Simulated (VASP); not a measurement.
```
KCl
1.0
    0.00000     3.12560     3.12560
    3.12560     0.00000     3.12560
    3.12560     3.12560     0.00000
K Cl
1 1
Cartesian
  0.00000   0.00000   0.00000
  3.12560   3.12560   3.12560
```

All values below come from PBEsol GGA, VASP's PBE PAW potentials (set 64) (plane waves; VASP). Settings: 480 eV cut-off, 8×8×8 Γ-centred mesh, Gaussian smearing of 0.050 eV, potentials K_sv Cl.

Each row applies one change to this cell, which was relaxed at other settings and keeps the small stress of the first row; at a fixed cut-off the stress holds a Pulay part, so it need not integrate to ΔE exactly. Stress is in GPa, positive when the cell is compressed; gaps are those on the k-mesh, and 0.00 means metallic.

```json
[
 {"change": "none", "ΔE (meV/atom)": "0.0", "σxx": "-0.03", "σyy": "-0.03", "σzz": "-0.03", "largest shear component, with its sign (GPa)": "0.00", "gap (eV)": "5.09"},
 {"change": "shear strain γ_xy = +2.0 %", "ΔE (meV/atom)": "0.3", "σxx": "-0.03", "σyy": "-0.03", "σzz": "-0.04", "largest shear component, with its sign (GPa)": "-0.13", "gap (eV)": "5.07"},
 {"change": "biaxial strain of +1.0 % in the xz plane", "ΔE (meV/atom)": "0.8", "σxx": "-0.49", "σyy": "-0.15", "σzz": "-0.49", "largest shear component, with its sign (GPa)": "0.00", "gap (eV)": "5.02"},
 {"change": "biaxial strain of -0.5 % in the xy plane", "ΔE (meV/atom)": "0.3", "σxx": "0.23", "σyy": "0.23", "σzz": "0.03", "largest shear component, with its sign (GPa)": "0.00", "gap (eV)": "5.12"},
 {"change": "shear strain γ_xz = +1.0 %", "ΔE (meV/atom)": "0.1", "σxx": "-0.03", "σyy": "-0.03", "σzz": "-0.03", "largest shear component, with its sign (GPa)": "-0.06", "gap (eV)": "5.08"},
 {"change": "biaxial strain of -0.5 % in the yz plane", "ΔE (meV/atom)": "0.3", "σxx": "0.03", "σyy": "0.23", "σzz": "0.23", "largest shear component, with its sign (GPa)": "0.00", "gap (eV)": "5.12"},
 {"change": "biaxial strain of +1.0 % in the xy plane", "ΔE (meV/atom)": "0.8", "σxx": "-0.49", "σyy": "-0.49", "σzz": "-0.15", "largest shear component, with its sign (GPa)": "0.00", "gap (eV)": "5.02"}
]
```

Failed runs are left out, and for metals the shear rows, which the mesh's noise covers.

The compound is KCl in the rock salt structure.
